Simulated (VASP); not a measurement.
Data:

```xyz
2
Lattice="0.0000 2.7368 2.8485 2.9008 0.0000 2.8485 2.9008 2.7368 0.0000" Properties=species:S:1:pos:R:3 pbc="T T T"
Na     0.0000     0.0000     0.0000
Cl     2.9960     2.7368     2.8485
```

All values below come from PBE GGA, VASP's PBE PAW potentials (set 64) (plane waves; VASP). Settings: 400 eV cut-off, 7×7×7 Γ-centred mesh, Gaussian smearing of 0.050 eV, potentials Na_pv Cl.

Problem. Give the stress tensor in GPa (positive for a compressed cell).

Solution. 
```
-0.26   0.00   0.00
 0.00   1.94   0.00
 0.00   0.00   0.09
```
The pressure is its mean diagonal, 0.59 GPa.

The compound is NaCl in the rock salt structure. The cell was not relaxed at this level, atoms are displaced from their ideal sites.
